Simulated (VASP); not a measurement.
Level of theory: PBEsol GGA, VASP's PBE PAW potentials (set 64) (plane waves; VASP 6.6.1).

Gaps are without spin-orbit coupling.

**Question.** Order these relaxed crystals by band gap, smallest first: TePb2S, R-3m (166); Ca2H3Br, P-3m1 (164); MgCdTe2, I-42d (122); Si2N2O, Cmc2_1 (36).

**Answer.** TePb2S, R-3m (166) (0.40 eV), Ca2H3Br, P-3m1 (164) (1.36 eV), MgCdTe2, I-42d (122) (1.51 eV), Si2N2O, Cmc2_1 (36) (4.92 eV)
